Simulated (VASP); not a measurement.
Here is the system:

```yaml
crystal:
  lattice:
    - [1.34486, -2.32936, 0.00000]
    - [1.34486, 2.32936, 0.00000]
    - [0.00000, 0.00000, 4.24213]
  atoms:
    - { symbol: Ru, position: [0.33333, 0.66667, 0.25000] }
    - { symbol: Ru, position: [0.66667, 0.33333, 0.75000] }
```

Method: PBEsol GGA, VASP's PBE PAW potentials (set 64) (plane waves; VASP). Run with 480 eV cut-off, 18×18×10 Γ-centred mesh, first-order Methfessel-Paxton smearing of 0.10 eV, potentials Ru_pv.

Each row applies one change to this cell, which was relaxed at other settings and keeps the small stress of the first row; at a fixed cut-off the stress holds a Pulay part, so it need not integrate to ΔE exactly. Stress is in GPa, positive when the cell is compressed.

| change | ΔE (meV/atom) | σxx | σyy | σzz | largest shear component, with its sign (GPa) | largest force (eV/Å) |
|---|---|---|---|---|---|---|
| none | 0.0 | 0.30 | 0.30 | 1.60 | 0.00 | 0.000 |
| isotropic strain of +0.5 % | 2.2 | -4.67 | -4.67 | -3.74 | 0.00 | 0.000 |
| isotropic strain of -0.5 % | 4.4 | 5.66 | 5.66 | 7.35 | 0.00 | 0.000 |
| isotropic strain of +1.0 % | 10.6 | -9.26 | -9.26 | -8.67 | 0.00 | 0.000 |
| isotropic strain of -1.0 % | 15.7 | 11.47 | 11.47 | 13.56 | 0.00 | 0.000 |
| isotropic strain of +1.5 % | 24.8 | -13.50 | -13.50 | -13.22 | 0.00 | 0.000 |
| isotropic strain of -1.5 % | (withheld) | (withheld) | (withheld) | (withheld) | (withheld) | (withheld) |
| isotropic strain of +2.0 % | 44.6 | -17.37 | -17.37 | -17.40 | 0.00 | 0.000 |
| isotropic strain of -2.0 % | 61.0 | 24.45 | 24.45 | 27.46 | 0.00 | 0.000 |
| isotropic strain of +2.5 % | (withheld) | (withheld) | (withheld) | (withheld) | (withheld) | (withheld) |
| isotropic strain of -2.5 % | 95.7 | 31.70 | 31.70 | 35.22 | 0.00 | 0.000 |
| isotropic strain of +3.0 % | 99.4 | -24.24 | -24.24 | -24.83 | 0.00 | 0.000 |
| isotropic strain of -3.0 % | 139.2 | 39.48 | 39.48 | 43.56 | 0.00 | 0.000 |

Task: Some entries are withheld; supply them.

Result: 
- isotropic strain of -1.5 %, ΔE (meV/atom): 34.5
- isotropic strain of -1.5 %, σxx: 17.72
- isotropic strain of -1.5 %, σyy: 17.72
- isotropic strain of -1.5 %, σzz: 20.26
- isotropic strain of -1.5 %, largest shear component, with its sign (GPa): 0.00
- isotropic strain of -1.5 %, largest force (eV/Å): 0.000
- isotropic strain of +2.5 %, ΔE (meV/atom): 69.5
- isotropic strain of +2.5 %, σxx: -20.95
- isotropic strain of +2.5 %, σyy: -20.95
- isotropic strain of +2.5 %, σzz: -21.27
- isotropic strain of +2.5 %, largest shear component, with its sign (GPa): 0.00
- isotropic strain of +2.5 %, largest force (eV/Å): 0.000

Failed runs are left out, and for metals the shear rows, which the mesh's noise covers.

The compound is Ru in the hcp structure.
